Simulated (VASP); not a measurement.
An input for the unnamed code (written as the equivalent of a VASP run, and not itself run):

Unnamed-code input:
```yaml
crystal:
  lattice:
    - [0.0315034, 3.1503374, 3.1503374]
    - [3.1503374, 0.0315034, 3.1503374]
    - [3.1818408, 3.1818408, 0.0000000]
  atoms:
    - { symbol: Sr, position: [0.0000000, 0.0000000, 0.0000000] }
    - { symbol: Se, position: [0.5000000, 0.5000000, 0.5000000] }
kpoints:
  mp_grid: { grid: [8, 8, 8] }
hamiltonian:
  xc: pbe
  pseudopotentials: { kind: paw }
scf:
  occupations: { method: gaussian, width: 0.05 }
  max_iter: 100
output: { forces: true, stress: true, eigenvalues: true }
```

### Question
Write the VASP files for the same calculation (PBE).

### Answer
Several could match; the one computed here: 
### POSCAR
```
SrSe
1
    0.0315033741     3.1503374139     3.1503374139
    3.1503374139     0.0315033741     3.1503374139
    3.1818407880     3.1818407880     0.0000000000
Sr Se
1 1
Direct
  0.0000000000   0.0000000000   0.0000000000
  0.5000000000   0.5000000000   0.5000000000
```

### INCAR
```
ALGO  =  Normal
EDIFF  =  1E-7
ENCUT  =  480
GGA  =  PE
ISIF  =  2
ISMEAR  =  0
LASPH  =  .TRUE.
LCHARG  =  .FALSE.
LMAXMIX  =  4
LREAL  =  .FALSE.
LWAVE  =  .FALSE.
NELM  =  100
PREC  =  Accurate
SIGMA  =  0.05
SYSTEM  =  SrSe
```

KPOINTS:
```
Automatic mesh
0
Gamma
8 8 8
0 0 0
```

POTCAR, in this order: Sr_sv Se (PBE.64 set). Program: vasp_std.

What does not carry over: each code has its own PAW files, so the cut-off isn't converted (ENCUT is set for VASP's; basis.ecutwfc is left out, and the unnamed code then takes the one that its files recommend); the unnamed code stops its SCF on the density residual and VASP on the energy change (EDIFF).

The compound is SrSe in the rock salt structure. This cell was strained or had an atom moved on purpose.
